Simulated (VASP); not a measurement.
Level of theory: PBEsol GGA, VASP's PBE PAW potentials (set 64) (plane waves; VASP).

VASP ran on this input.

**POSCAR**
```
TiS2
1
    1.5251529035    -2.6416439742    -0.0000000000
    1.5251529035     2.6416439742     0.0000000000
    0.0000000000     0.0000000000     4.9686702851
Ti S
1 2
Direct
  0.0000000000   0.0000000000   0.0000000000
  0.3333330000   0.6666670000   0.2980154489
  0.6666670000   0.3333330000   0.7019845511
```

KPOINTS:
```
Automatic mesh
0
gamma
 12 12 6
0 0 0
```

INCAR:
```
# general
SYSTEM =TiS2
PREC   =Accurate
ENCUT  =500
LREAL  =F   # projection in real space or not
LASPH  =T

# electronic loop
EDIFF  =1E-6   # SCF stop (eV)
NELM   =100   # most electronic steps
ALGO   =Normal
LMAXMIX=4   # l cut-off of mixed one-centre charges

# smearing
ISMEAR =1
SIGMA  =0.1

# functional
GGA    =PS

# ions
IBRION =2   # conjugate gradients
NSW    =40
ISIF   =3   # ions, shape and volume
EDIFFG =-0.02
PSTRESS=300   # kbar

# output
LWAVE  =F
LCHARG =F
```

POTCAR, in this order: Ti_sv S (PBE.64 set). Program: vasp_std.

Output

**OSZICAR**
```
       N       E                     dE             d eps       ncg     rms          rms(c)
DAV:   1     0.205403041335E+03    0.20540E+03   -0.12049E+04  3208   0.157E+03
DAV:   2    -0.167842858764E+01   -0.20708E+03   -0.20488E+03  3376   0.407E+02
DAV:   3    -0.217344769497E+02   -0.20056E+02   -0.19570E+02  4888   0.108E+02
DAV:   4    -0.222656734324E+02   -0.53120E+00   -0.53103E+00  3992   0.184E+01
DAV:   5    -0.222818093730E+02   -0.16136E-01   -0.16136E-01  5128   0.294E+00    0.204E+01
DAV:   6    -0.207935184290E+02    0.14883E+01   -0.23291E+01  4264   0.446E+01    0.103E+01
DAV:   7    -0.203071007460E+02    0.48642E+00   -0.11165E+01  4320   0.256E+01    0.714E+00
DAV:   8    -0.201587415259E+02    0.14836E+00   -0.16099E+00  4240   0.114E+01    0.216E+00
DAV:   9    -0.201590289400E+02   -0.28741E-03   -0.55817E-02  4280   0.244E+00    0.622E-01
DAV:  10    -0.201587701022E+02    0.25884E-03   -0.10439E-02  4160   0.971E-01    0.174E-01
DAV:  11    -0.201588567359E+02   -0.86634E-04   -0.92471E-04  3824   0.294E-01    0.890E-02
DAV:  12    -0.201588161944E+02    0.40541E-04   -0.33061E-04  4280   0.170E-01    0.301E-02
DAV:  13    -0.201588260183E+02   -0.98240E-05   -0.29537E-05  3688   0.598E-02    0.132E-02
DAV:  14    -0.201588243025E+02    0.17159E-05   -0.38035E-06  3608   0.198E-02    0.427E-03
DAV:  15    -0.201588245565E+02   -0.25406E-06   -0.37819E-07  2008   0.541E-03
   1 F= -.12662152E+02 E0= -.12662399E+02  d E =-.126622E+02
       N       E                     dE             d eps       ncg     rms          rms(c)
DAV:   1    -0.201637922890E+02   -0.49680E-02   -0.16348E-02  3456   0.156E+00    0.130E-01
DAV:   2    -0.201636781711E+02    0.11412E-03   -0.11668E-03  3640   0.297E-01    0.759E-02
DAV:   3    -0.201636293256E+02    0.48846E-04   -0.38101E-04  4704   0.201E-01    0.320E-02
DAV:   4    -0.201636094677E+02    0.19858E-04   -0.15371E-04  4088   0.855E-02    0.141E-02
DAV:   5    -0.201636085545E+02    0.91320E-06   -0.13182E-05  4056   0.248E-02    0.833E-03
DAV:   6    -0.201636082320E+02    0.32249E-06   -0.22671E-06  2688   0.122E-02
   2 F= -.12662238E+02 E0= -.12662462E+02  d E =-.857297E-04
```

OUTCAR:
```
------------------------ aborting loop because EDIFF is reached ----------------------------------------
  FORCE on cell =-STRESS in cart. coord.  units (eV):
  Direction    XX          YY          ZZ          XY          YZ          ZX
  --------------------------------------------------------------------------------------
  Total        7.4788625      7.4788741      7.4594214      0.0000000      0.0000000      0.0000000
  in kB      299.0998595    299.1003254    298.3223574      0.0000000      0.0000000      0.0000000
  external PRESSURE =      -1.1591526 kB  Pullay stress =     300.0000000 kB
  volume of cell :       40.06
      direct lattice vectors                 reciprocal lattice vectors
     1.526373377 -2.643758299  0.000000000     0.327573848 -0.189124702  0.000000000
     1.526373377  2.643758299  0.000000000     0.327573848  0.189124702  0.000000000
     0.000000000  0.000000000  4.963835649     0.000000000  0.000000000  0.201457113
  FREE ENERGIE OF THE ION-ELECTRON SYSTEM (eV)
  ---------------------------------------------------
  free  energy   TOTEN  =       -20.1636082320 eV

  energy  without entropy=      -20.1642807572  energy(sigma->0) =      -20.16383241
  enthalpy is  TOTEN    =       -12.6622381467 eV   P V=        7.5013700853

 reached required accuracy - stopping structural energy minimisation
```
(Selected blocks of OUTCAR.)

**CONTCAR**
```
TiS2
   1.00000000000000
     1.5263733768527525   -2.6437582993106346    0.0000000000000000
     1.5263733768527525    2.6437582993106346    0.0000000000000000
     0.0000000000000000    0.0000000000000000    4.9638356493028502
  Ti              S
     1     2
Direct
     1.0000000000000000    0.0000000000000000    0.0000000000000000
     0.3333330000000032    0.6666669999999968    0.2982031919623126
     0.6666669999999968    0.3333330000000032    0.7017968080376874
```

Without a dispersion term in the relaxation, distances and binding between the weakly bound layers, chains or molecules are unreliable, and so is what depends on them.

The compound is TiS2 in the 1T layered structure. This run relaxes it under an external pressure of 30 GPa. Symmetry was kept, so distortions that lower it aren't found.
